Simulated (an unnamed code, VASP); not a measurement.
**Cross-check of OsPd2 (Pd-Os-Pd stack, (111) layers) between VASP and the unnamed code**

Aim: how closely do two programs agree when they are given the same cell, functional and k mesh? Of the first pair: The structure shown is the start of the unnamed-code relaxation below; VASP solves that cell, so the two are compared at the walk's first step.

Calculated with the unnamed code; plane waves, with VASP 6.6.1 beside it; PBEsol.

### Step 1. Set-up

The cell holds 3 atoms: 2 Pd and 1 Os. Its edges and angles: a = 2.709 Å, b = 2.709 Å, c = 32.649 Å, α = 90.0°, β = 90.0°, γ = 120.0°. It derives from OsPd2. Vacuum lies along c. The height across the vacuum is the one that the program set for its solve, not the one typed.

### Step 2. The unnamed code: relaxation, PBEsol

The unnamed code runs on its default PAW (the set named soft_2) files.

The two programs are compared at the cell with which this relaxation starts, whose forces are those of its first step.

File input.yaml:

```yaml
crystal:
  lattice:
    - [2.70946, 0.0, 0.0]
    - [-1.35473, 2.34646, 0.0]
    - [0.0, 0.0, 15.42453]
  atoms:
    - { symbol: Pd, position: [0.0, 0.0, 0.3565748] }
    - { symbol: Os, position: [0.33333333, 0.66666667, 0.5] }
    - { symbol: Pd, position: [0.66666667, 0.33333333, 0.6434252] }
  periodic: [true, true, false]
kpoints:
  mp_grid: { grid: [12, 12, 1] }
hamiltonian:
  xc: pbesol
scf:
  occupations: { method: gaussian, width: 0.1 }
output:
  forces: true
  stress: true
  eigenvalues: true
  write_density: true
  write_potential: true
  elf: true
  volumetric_format: npy
relax:
  adjacent_minimum: "off"
  f_tol: 0.005
  max_steps: 80
  cell: { stress_2d_tol: 0.02 }
```

Command:

```console
dft run input.yaml --threads 4 --pin off --max-ram 8192MiB --backend cpu --events-out ev --progress --plain --runs-dir out
```

Numbers of over 12 decimals in the logs are rounded to 6 here.

The log of the run:

```text
Warning: crystal.periodic: the lattice vector that does not repeat stood 0.000° off the slab's normal, 15.425 Å along it as the deck builds it. The run solves the slab on a vector along the normal, 32.649 Å long, with every atom where it was (on the deck's vector they left 11.00 Å outside them, and the widest stretch free of ions among them is 2.21 Å). A fractional position that the run reports is one of the run's ce [...]
crystal.periodic: the lattice vector that does not repeat stood 0.000° off the slab's normal, 15.425 Å along it as the deck builds it. The run solves the slab on a vector along the normal, 32.649 Å long, with every atom where it was (on the deck's vector they left 11.00 Å outside them, and the widest stretch free of ions among them is 2.21 Å). A fractional position that the run reports is one of the run's cell, which [...]
Engine: dft, aarch64-unknown-linux-gnu
Pseudopotentials: kind: paw
Pseudopotential: Pd, paw, valence charge 18, recommended cutoff 420 eV (normal), Pd.paw
Pseudopotential: Os, paw, valence charge 16, recommended cutoff 420 eV (normal), Os.paw
Functional definition: PBEsol
  exchange = pbesol_x
  correlation = pbesol_c
Crystal: 3 atoms, lattice volume = 207.571 Å³
Basis set: ecut = 420 eV, 4099 PW (Γ), exchange–correlation on 40×40×450 points (8 copies of the dense FFT grid, shifted against one another)
Bands: 32, of which v1, the nominal top of the filled ones, is band 26 counted from 1 (25 counted from 0)
Symmetry: 12 space group operations
Space group: P-3m1 (ITA 164), of the structure as read, at distance tolerance 5.9e-5 Å
k-points: 19 of 144
Non-local potential: Pd, projectors of the file, l = 0: 2, l = 1: 2, l = 2: 2, l = 3: 1
Non-local potential: Os, projectors of the file, l = 0: 3, l = 1: 2, l = 2: 2, l = 3: 1
PAW form: soft (Blöchl's): semilocal exchange-correlation on the pseudo side does not see the compensation charge
PAW frozen core: Pd, regenerated for the run's functional, and the local potential with it (the file was generated under x = pbe(κ = 0.804, μ = 0.219515), c = pbe(β = 0.066725))
PAW frozen core: Os, regenerated for the run's functional, and the local potential with it (the file was generated under x = pbe(κ = 0.804, μ = 0.219515), c = pbe(β = 0.066725))
PAW one-centre angular grid: Pd, 590 points (default); XC on 64 Gauss nodes
PAW one-centre angular grid: Os, 590 points (default); XC on 64 Gauss nodes
Initial density: superposition of atomic densities (neutral atoms: chi_scale 0, normalization atom), corrected by the library's trained network
Initial wavefunctions: pseudopotential atomic-orbital guess
Functional: x = pbesol(κ = 0.804, μ = 0.123457), c = pbesol(β = 0.046)
SCF iter   1: F=—  HF=-25062.513997 eV  |F-HF|=—  |Δ(HF+E_count)|=         —  Δρ=6.65e-3  dr2=7.74e-2  ethr=1.77e-3  ⟨swp⟩=16.1  Hψ=4992  notcnv=0  defer=3
[...]
Crystal: 3 atoms, lattice volume = 205.878 Å³
iter 1 solved again at ethr=5.03e-9 eV; its pass at ethr=3.10e-3 eV (dr2=2.62e-6 eV) is discarded
SCF iter   1: F=—  HF=-25062.521401 eV  |F-HF|=—  |Δ(HF+E_count)|=         —  Δρ=3.62e-5  dr2=2.62e-6  ethr=5.03e-9  ⟨swp⟩=5.2  Hψ=4162  notcnv=0
preconditioner: auto → LDOS  [metal: Δε(μ)=0.028 eV  Ē_g=6.931 eV  σ=0.100 eV  W_gap=0.16  n_scr=22 (ndim 8)  ℏωp=13.7 eV  f_vac=0.748  D(μ)=3.96/eV (n_scr^D=18)  β→1.0]
SCF iter   2: F=—  HF=-25062.521400 eV  |F-HF|=—  |Δ(HF+E_count)|=   4.50e-7  Δρ=2.15e-5  dr2=2.43e-6  ethr=5.03e-9  ⟨swp⟩=3.0  Hψ=1216  notcnv=0
SCF iter   3: F=—  HF=-25062.521400 eV  |F-HF|=—  |Δ(HF+E_count)|=   3.29e-7  Δρ=5.64e-6  dr2=6.08e-8  ethr=4.67e-9  ⟨swp⟩=2.6  Hψ=1007  notcnv=0
SCF iter   4: F=—  HF=-25062.521400 eV  |F-HF|=—  |Δ(HF+E_count)|=   4.07e-8  Δρ=2.64e-6  dr2=2.56e-8  ethr=1.17e-10  ⟨swp⟩=3.7  Hψ=1458  notcnv=0
SCF iter   5: F=—  HF=-25062.521400 eV  |F-HF|=—  |Δ(HF+E_count)|=   2.68e-9  Δρ=9.17e-7  dr2=5.17e-9  ethr=4.92e-11  ⟨swp⟩=1.9  Hψ=891  notcnv=0
SCF iter   6: F=-25062.521400 eV  HF=-25062.521400 eV  |F-HF|=8.00e-11  |Δ(HF+E_count)|=   2.47e-9  Δρ=2.32e-7  dr2=7.38e-10  ethr=3.60e-12  ⟨swp⟩=17.2  Hψ=5791  notcnv=0
SCF 5 converged in 6 iterations: F = -25062.521400 eV  dr2 = 7.38e-10
relax step   5: F+E_penalty+E_count = -25062.52140018 eV  Δ(F+E_penalty+E_count) = -9.402e-7 eV  max|allowed force component| = 2.232e-4 eV/Å  Δτ_max = 0.0004 Å  P = +0.025 N/m  Ω = 205.878 Å³  energy of the carried Pulay correction = +1.187e-4 eV  fix = [c, alpha, beta]  reactions: c +0.000 N/m  (6 SCF iters, dr2 threshold 1.87e-9 eV, accepted)
[...]
relax step   6: F+E_penalty+E_count = -25062.52139883 eV  Δ(F+E_penalty+E_count) = +1.347e-6 eV  max|allowed force component| = 2.909e-6 eV/Å  Δτ_max = 0.0002 Å  P = +0.001 N/m  Ω = 205.908 Å³  energy of the carried Pulay correction = +1.165e-4 eV  fix = [c, alpha, beta]  reactions: c +0.000 N/m  (6 SCF iters, dr2 threshold 7.41e-10 eV, accepted)
[...]
relax step   7: F+E_penalty+E_count = -25062.52127733 eV  Δ(F+E_penalty+E_count) = +1.215e-4 eV  max|allowed force component| = 2.391e-5 eV/Å  Δτ_max = 0.0000 Å  P = +0.006 N/m  Ω = 205.908 Å³  fix = [c, alpha, beta]  reactions: c +0.000 N/m  stress off target by 6.09e-3 N/m on what of the cell is left free  SCF on the basis re-selected at this cell (its energy is not comparable with the rows above)  (7 SCF iters)
basis re-selected at this cell: Δ(F+E_penalty+E_count) = +1.215e-4 eV, ΔP = +0.005 N/m vs the last step (what re-selecting the basis moved, of the pressure what is left beyond the Pulay correction that the steps carried, after the strain that the cell walked since its last selection, with what the two solves' SCF thresholds leave and, on support functions, any second-order correction that the steps lacked; it is no m [...]
SCF converged after 7 iterations
Free energy (F): -25062.521277 eV
Harris-Foulkes:  -25062.521277 eV  (|F-HF|=8.73e-11)
Internal energy: -25062.501491 eV  (E = F + TS)
E sigma→0 (E₀):  -25062.511384 eV
Entropy (-TS):   -0.019786 eV (-6.595 meV/atom)
Fermi energy:    -4.922286 eV
--- Per-component energies (eV) ---
  E_band       = -1729.993022
  E_kinetic    = 1590.691177
  E_local      = -238065.864394  (includes V_loc(G=0)·N_el)
  E_nonlocal   = 440.151771
  E_hartree    = 117940.950946
  E_xc         = -599.493425
  E_vxc        = -704.586773  (∫ρ·V_xc dr)
  E_paw        = -16250.145631  (= ΣΔE_a)
  E_vpaw       = -872.286933  (= ΣTr[D̂ρ^β])
  E_aug_tail   = 0.000346  (compensation charges beyond the density's cutoff)
  E_ewald      = 109880.354739
  E_core_change = 0.852981  (= ΣΔE_core)
  E_smearing   = -0.019786  (= −TS)
  E_closure    = 0.000000  (closes the sum)
  Σ components = -25062.521277   (vs F -25062.521277, Δ=0.00e0)
--- Forces (eV/Å), atoms counted from 1 ---
  atom   1  Pd     0.00000000    -0.00000000    -0.00002391
  atom   2  Os    -0.00000000     0.00000000     0.00000000
  atom   3  Pd    -0.00000000     0.00000000     0.00002391
  max |Σ_I F_I| component: 2.31e-18 eV/Å
--- 2D stress c σ (N/m, compression-positive) ---
        0.006092       0.000000       0.000000
        0.000000       0.006092      -0.000000
        0.000000      -0.000000       0.000000
  P = ½ c Tr σ = 0.0061 N/m
--- Band table (eV; the first three rows and the last of 19) ---
  k-point 0: bands = [... 22 lower, -7.7595, -6.2328, -6.2328, -5.9284, -5.9284, -5.5226, -4.1940, -3.9010, ... 2 higher]
  k-point 1: bands = [... 22 lower, -7.5996, -6.7602, -6.3407, -6.1781, -5.8548, -5.0058, -4.7346, -3.9074, ... 2 higher]
  k-point 2: bands = [... 22 lower, -7.2409, -7.2075, -6.6461, -6.5186, -5.5942, -5.0838, -3.9336, -3.8437, ... 2 higher]
  k-point 18: bands = [... 22 lower, -6.1165, -6.1165, -5.2736, -5.2736, -3.9389, 1.1609, 2.2175, 2.2175, ... 2 higher]
--- Relaxed structure (6 steps of the walk, 5 accepted, 1 SCFs on fresh bases) ---
  F+E_penalty+E_count = -25062.52127733 eV   max|allowed force component| = 2.391e-5 eV/Å   (the final SCF, on the basis selected at the relaxed cell)
  cell:  # Å, volume = 205.9084 Å³
    - [2.698586, 0.0, 0]
    - [-1.349293, 2.337044, 0]
    - [0, 0, 32.649065200624]
  atoms:
    - { symbol: Pd, position: [1.6221567525156482e-18, 0, 0.169508] }
    - { symbol: Os, position: [0.333333, 0.666667, 0.236217] }
    - { symbol: Pd, position: [0.666667, 0.333333, 0.302926] }
```

It took 16 s on 4 threads of Arm Neoverse V2, shared host; peak memory 0.58 GiB.

### Step 3. VASP: single point, PBEsol, start cell, pair 1

The same cell, functional, mesh and smearing now go to VASP, with its own data sets.

Lines of VASP's logs that name or quote its potential files are left out.

File INCAR:

```
SYSTEM = OsPd2
PREC = Accurate
ENCUT = 520
EDIFF = 1E-06
NELM = 120
ISMEAR = 0
SIGMA = 0.1
LREAL = .FALSE.
ALGO = Normal
GGA = PS
NBANDS = 20
LASPH = .TRUE.
LORBIT = 11
LWAVE = .FALSE.
LCHARG = .FALSE.
ISIF = 2
LDIPOL = .TRUE.
IDIPOL = 3
DIPOL = 0.5 0.5 0.236
LVHAR = .TRUE.
GGA_COMPAT = .FALSE.
NELMDL = -8
```

File POSCAR:

```
OsPd2
1.0
    2.7094590000      0.0000000000      0.0000000000
   -1.3547300000      2.3464610000      0.0000000000
    0.0000000000      0.0000000000     32.6490650000
Pd Os
2 1
Direct
    0.0000000520      0.9999998579      0.1684580860
    0.6666667186      0.3333331913      0.3039759638
    0.3333333853      0.6666665246      0.2362170249
```

File KPOINTS:

```
Automatic mesh
0
Gamma
12 12 1
0 0 0
```

The projector-augmented-wave data sets are Pd and Os (PBE family, release 64).

Command:

```console
mpirun -np 1 vasp_std
```

The log of the run:

```text
[banner, memory and clock lines left out]
running    1 mpi-ranks, on    1 nodes
 distrk:  each k-point on    1 cores,    1 groups
 distr:  one band on    1 cores,    1 groups

 POSCAR found type information on POSCAR PdOs
 POSCAR found :  2 types and       3 ions
|                                                                             |
|               ----> ADVICE to this user running VASP <----                  |
|                                                                             |
|     You enforced a specific xc type in the INCAR file but a different       |
|     [... a line on the potential file left out ...]
|     I HOPE YOU KNOW WHAT YOU ARE DOING!                                     |
|                                                                             |

 LDA part: xc-table for (Slater+PW92), standard interpolation
 POSCAR, INCAR and KPOINTS ok, starting setup
 FFT: planning ... GRIDC
 FFT: planning ... GRID_SOFT
 FFT: planning ... GRID
 WAVECAR not read
 entering main loop
       N       E                     dE             d eps       ncg     rms          rms(c)
DAV:   1     0.189101211085E+03    0.18910E+03   -0.10984E+04   760   0.110E+03
DAV:   2    -0.132186708802E+02   -0.20232E+03   -0.19300E+03  1084   0.261E+02
DAV:   3    -0.235607819046E+02   -0.10342E+02   -0.98244E+01   912   0.619E+01
DAV:   4    -0.238527031157E+02   -0.29192E+00   -0.28325E+00   924   0.105E+01
DAV:   5    -0.238614838879E+02   -0.87808E-02   -0.87046E-02   980   0.154E+00
DAV:   6    -0.238617378424E+02   -0.25395E-03   -0.25378E-03  1048   0.254E-01
DAV:   7    -0.238617464678E+02   -0.86254E-05   -0.86251E-05  1020   0.357E-02
DAV:   8    -0.238617467486E+02   -0.28087E-06   -0.28064E-06   784   0.511E-03    0.192E+01
DAV:   9    -0.226899797985E+02    0.11718E+01   -0.35937E+00  1144   0.139E+01    0.819E+00
DAV:  10    -0.243172327288E+02   -0.16273E+01   -0.11547E+01   960   0.313E+01    0.960E+00
DAV:  11    -0.224039451148E+02    0.19133E+01   -0.37968E+00   992   0.183E+01    0.267E+00
DAV:  12    -0.223284206447E+02    0.75524E-01   -0.68657E-01   844   0.672E+00    0.912E-01
DAV:  13    -0.223249934609E+02    0.34272E-02   -0.56308E-02   836   0.207E+00    0.399E-01
DAV:  14    -0.223242334604E+02    0.76000E-03   -0.20270E-03   924   0.329E-01    0.309E-01
[...]
DAV:  21    -0.223243992130E+02   -0.44229E-04   -0.39430E-06   680   0.905E-03    0.315E-03
DAV:  22    -0.223244293413E+02   -0.30128E-04   -0.10306E-06   596   0.623E-03    0.276E-03
DAV:  23    -0.223244667040E+02   -0.37363E-04   -0.16954E-06   624   0.337E-03    0.209E-03
DAV:  24    -0.223244705698E+02   -0.38658E-05   -0.14411E-07   548   0.175E-03    0.109E-03
DAV:  25    -0.223244765110E+02   -0.59412E-05   -0.16169E-07   516   0.193E-03    0.751E-04
DAV:  26    -0.223244779726E+02   -0.14616E-05   -0.35304E-08   500   0.995E-04    0.470E-04
DAV:  27    -0.223244794214E+02   -0.14488E-05   -0.54827E-08   500   0.130E-03    0.314E-04
DAV:  28    -0.223244798733E+02   -0.45191E-06   -0.15818E-08   488   0.649E-04
   1 F= -.22324480E+02 E0= -.22314028E+02  d E =-.209044E-01
```

Hardware: 1 MPI rank of Intel Xeon at 2.80GHz (Skylake/Cascade Lake), shared host.

From OUTCAR (step 3):

```text
ion  position               nearest neighbor table
   1  0.000  1.000  0.168-   3 2.71   3 2.71   3 2.71
   2  0.667  0.333  0.304-   3 2.71   3 2.71   3 2.71
   3  0.333  0.667  0.236-   1 2.71   2 2.71   2 2.71   1 2.71   1 2.71   2 2.71

  LATTYP: Found a hexagonal cell.
 ALAT       =     2.7094590000
 C/A-ratio  =    12.0500310210

 Subroutine GETGRP returns: Found 12 space group operations
 (whereof  6 operations were pure point group operations)

The static configuration has the point symmetry C_3v.
 The point group associated with its full space group is D_3d.

 Found     19 irreducible k-points:

   k-points           NKPTS =     19   k-points in BZ     NKDIM =     19   number of bands    NBANDS=     20

   dimension x,y,z NGX =    20 NGY =   20 NGZ =  250
   dimension x,y,z NGXF=    40 NGYF=   40 NGZF=  500

   ENCUT  =  520.0 eV  38.22 Ry    6.18 a.u.   5.04  5.04 60.71*2*pi/ulx,y,z

   NELECT =      28.0000    total number of electrons

 k-points in reciprocal lattice and weights: Automatic mesh
   0.00000000  0.00000000  0.00000000       0.007
   0.08333333 -0.00000000  0.00000000       0.042
   0.16666667 -0.00000000  0.00000000       0.042
   0.25000000  0.00000000  0.00000000       0.042
   0.33333333 -0.00000000  0.00000000       0.042
   0.41666667 -0.00000000  0.00000000       0.042
   0.50000000  0.00000000  0.00000000       0.021
   0.08333333  0.08333333  0.00000000       0.042
   0.16666667  0.08333333  0.00000000       0.083
[...]
0.33333333  0.25000000  0.00000000       0.083
   0.33333333  0.33333333  0.00000000       0.014

 dipolmoment           0.000000      0.000000      0.000001 electrons x Angstroem

 average (electrostatic) potential at core
       1 -82.1529       2 -82.1529       3 -54.1417

 E-fermi :  -1.8326

 k-point     1 :       0.0000    0.0000    0.0000
  band No.  band energies     occupation
    ...
     12      -3.0622      2.00000
     13      -3.0622      2.00000
     14      -2.8081      2.00000
     15      -2.8081      2.00000
     16      -2.3984      2.00000
     17      -1.0971      0.00000
     18      -0.8580      0.00000
     19      -0.8580      0.00000
     20       2.9088      0.00000

 k-point     2 :       0.0833   -0.0000    0.0000
  band No.  band energies     occupation
    ...
     12      -3.5821      2.00000
     13      -3.1673      2.00000
     14      -3.0586      2.00000
     15      -2.7398      2.00000
     16      -1.8925      1.60341
     17      -1.6352      0.00526
     18      -0.8673      0.00000
     19       0.2651      0.00000
     20       3.0955      0.00000

 k-point     3 :       0.1667   -0.0000    0.0000
  band No.  band energies     occupation
    ...
     12      -3.9843      2.00000
     13      -3.5216      2.00000
     14      -3.3412      2.00000
     15      -2.4917      2.00000
     16      -1.9771      1.95902
     17      -0.9001      0.00000
     18      -0.7708      0.00000
     19       1.6281      0.00000
     20       3.6504      0.00000

  Total       -1.3695338     -1.3695345     -1.5595501      0.0000003      0.0000000      0.0000000
  in kB      -10.5710141    -10.5710201    -12.0376921      0.0000023      0.0000000      0.0000000
  external PRESSURE =     -11.0599088 kB  Pullay stress =       0.0000000 kB

  energy-cutoff  :      520.00
  volume of cell :      207.57
      direct lattice vectors                 reciprocal lattice vectors
     2.709459000  0.000000000  0.000000000     0.369077369  0.213086936  0.000000000
    -1.354730000  2.346461000  0.000000000     0.000000000  0.426173714  0.000000000
     0.000000000  0.000000000 32.649065000     0.000000000  0.000000000  0.030628748

 POSITION                                       TOTAL-FORCE (eV/Angst)
 -----------------------------------------------------------------------------------
     -1.35473      2.34646      5.50000        -0.000000      0.000000      0.345149
      1.35473      0.78215      9.92453         0.000000     -0.000000     -0.345149
     -0.00000      1.56431      7.71227        -0.000000      0.000000      0.000000
 -----------------------------------------------------------------------------------
    total drift:                               -0.000149      0.000149      0.000017

  FREE ENERGIE OF THE ION-ELECTRON SYSTEM (eV)
  ---------------------------------------------------
  free  energy   TOTEN  =       -22.3244798733 eV

  energy  without entropy=      -22.3035754262  energy(sigma->0) =      -22.31402765

 vacuum level on the upper side and lower side of the slab         3.095         3.095

 total charge
# of ion       s       p       d       tot
------------------------------------------
    1        0.494   0.462   8.518   9.475
    2        0.494   0.462   8.518   9.475
    3        0.639   0.643   5.926   7.209
--------------------------------------------------
tot          1.628   1.568  22.963  26.159

[... 3 further parts left out ...]
```

The run ends at a pressure of -1.11 GPa, with forces up to 0.35 eV/Å.

### Step 4. Side by side

Known differences besides the potentials themselves: the unnamed code cuts the interaction across the vacuum, VASP repeats the sheet with a dipole correction (LDIPOL); the data sets hold 52 valence electrons in the unnamed code (on its default PAW (the set named soft_2) files) and 28 in VASP; the cutoff is 420 eV in the unnamed code and 520 eV in VASP; the unnamed code makes its cores anew for this functional, VASP keeps those of its PBE data sets. Total energies have different zeros and are not compared.

Forces (eV/Å; atoms numbered as in POSCAR):

```csv
atom,"unnamed code x, y, z","VASP x, y, z"
Pd1,"0.000, 0.000, 0.348","0.000, 0.000, 0.345"
Pd2,"0.000, 0.000, -0.348","0.000, 0.000, -0.345"
Os3,"0.000, 0.000, 0.000","0.000, 0.000, 0.000"
```

The forces differ by 1.6 meV/Å r.m.s., which is 1.0 % of the r.m.s. force of 0.163 eV/Å (both taken over all components). Where the cell holds vacuum, a pressure given here is an average over it and none of the material.

### Step 5. The unnamed code: relaxation, PBEsol

This run makes the geometry at which the two programs are then compared.

The structure compared here is the end of the unnamed-code relaxation.

This is the run of step 2 again, met here at its other cell.

[end of part 1 of 2]

[Lines on the potential files, build, host, timing and source positions are cut from VASP's logs without a mark.]

[Logs are printed without paths, hosts, clocks, repeated set-up lines and the standing remarks that a program may print on its own settings, such as how far it seeks lower states.]

[Hosts, paths, dates, database ids (printed as entryN), source tags and the programs' standing remarks are cut or masked in the printed files.]

[VASP runs that did not converge can be left out without a line of their own.]
